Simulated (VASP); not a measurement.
Calculation: PBE GGA, VASP's PBE PAW potentials (set 64) (plane waves; VASP 6.6.1).

Input for VASP

### POSCAR
```
Ta(110) slab
1
    2.8748835831     0.0000000000    -0.0000000000
   -0.9582945277     2.7104663614    -0.0000000000
    0.0000000000    -0.0000000000    24.4785550719
Ta
4
Direct
  0.7500000000   0.2500000000   0.3561600000
  0.2500000000   0.7500000000   0.4520530000
  0.7500000000   0.2500000000   0.5479470000
  0.2500000000   0.7500000000   0.6438400000
```

**INCAR**
```
ALGO = Normal
DIPOL = 0.5 0.5 0.5
EDIFF = 1E-5
EDIFFG = -0.03
ENCUT = 400
GGA = PE
IBRION = 2
IDIPOL = 3
ISIF = 2
ISMEAR = 1
LASPH = .True.
LCHARG = .False.
LDIPOL = .True.
LMAXMIX = 6
LREAL = .False.
LWAVE = .True.
NELM = 100
NELMIN = 4
NSW = 50
PREC = Normal
SIGMA = 0.1
SYSTEM = Ta(110) slab
```

**KPOINTS**
```
Regular mesh
0
gamma
  10 10 1
0 0 0
```

POTCAR, in this order: Ta_pv (PBE.64 set). Program: vasp_std.

Unless said otherwise, spin-orbit coupling is left out, though it shifts the bands of the heavy elements here.

What does the run give for the energy per atom (σ→0), band gap (on the k-mesh)?

```json
{
  "energy per atom (σ→0)": "-11.245 eV/atom",
  "band gap (on the k-mesh)": "none (metal, semimetal or under 0.01 eV)"
}
```

OSZICAR:
```
...
  10 F= -.44980462E+02 E0= -.44980618E+02  d E =-.401919E-04
       N       E                     dE             d eps       ncg     rms          rms(c)
DAV:   1    -0.449802217345E+02    0.24015E-03   -0.72072E-02  1624   0.208E+00    0.513E-02
DAV:   2    -0.449806153642E+02   -0.39363E-03   -0.41959E-03  1660   0.527E-01    0.291E-02
DAV:   3    -0.449806318973E+02   -0.16533E-04   -0.57233E-04  2090   0.155E-01    0.285E-02
DAV:   4    -0.449806056413E+02    0.26256E-04   -0.27390E-04  1878   0.117E-01    0.988E-03
DAV:   5    -0.449806053633E+02    0.27804E-06   -0.12172E-05   936   0.296E-02
  11 F= -.44980605E+02 E0= -.44980723E+02  d E =-.183441E-03
```

The cell is a thin slab with vacuum, built from Ta (bcc): (110) face.
